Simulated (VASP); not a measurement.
Input of a VASP 6.6.1 run:

File INCAR:

```
SYSTEM = EuMo
  PREC = Accurate
  ENCUT = 600
  EDIFF = 1E-7
  ISMEAR = -1
  SIGMA = 0.05
  LREAL = .False.
  LASPH = .True.
  NELM = 100
  ALGO = Normal
  ISIF = 3
  LWAVE = .False.
  LCHARG = .False.
  ISPIN = 2
  MAGMOM = 7 1
  LORBIT = 11
  LMAXMIX = 6
  GGA = PS
  IBRION = 2
  NSW = 60
  EDIFFG = -0.02
```

KPOINTS

```
Automatic mesh
0
Gamma
  6 6 6
  0 0 0
```

POSCAR

```
EuMo
1.0
    3.5314500000      0.0000000000      0.0000000000
    0.0000000000      3.5314500000      0.0000000000
    0.0000000000      0.0000000000      3.5314500000
Eu Mo
1 1
Direct
    0.5000000000      0.5000000000      0.5000000000
    0.0000000000      0.0000000000      0.0000000000
```

Potentials or basis: VASP PAW PBE potentials, release 64 (Eu, Mo_sv).

The run is started by

```console
$ cat potpaw_PBE.64/Eu/POTCAR potpaw_PBE.64/Mo_sv/POTCAR > POTCAR
$ mpirun -np 1 vasp_std > vasp.out
```

Problem. Predict the relaxed cell.

Solution. a = 3.437 Å, b = 3.437 Å, c = 3.437 Å, α = 90.00°, β = 90.00°, γ = 90.00°.

Problem. Predict the site moments.

Solution. Eu -6.28; Mo +0.60 μB.

Problem. Estimate the band gap on the k mesh.

Solution. None (metal or under the smearing width).

Final structure:
```cif
data_structure
_symmetry_space_group_name_H-M 'P 1'
_symmetry_Int_Tables_number 1
_cell_length_a 3.4371
_cell_length_b 3.4371
_cell_length_c 3.4371
_cell_angle_alpha 90.000
_cell_angle_beta 90.000
_cell_angle_gamma 90.000
_cell_volume 40.61
loop_
_atom_site_label
_atom_site_type_symbol
_atom_site_fract_x
_atom_site_fract_y
_atom_site_fract_z
_atom_site_occupancy
Eu1 Eu 0.50000 0.50000 0.50000 1
Mo1 Mo 0.00000 0.00000 0.00000 1
```

Caveat: spin-orbit coupling is left out, which moves the levels of the heavy elements; without U or exact exchange the f levels are misplaced, which can close gaps and shift moments and volumes. The state reached can hang on the start; a lower one may exist.

The PBEsol cell relaxation behind this (2 atoms in its input) took 3.6 min of wall time on one MPI rank of AMD EPYC 9R45 (Zen 5). The host was shared, so the time is rough.
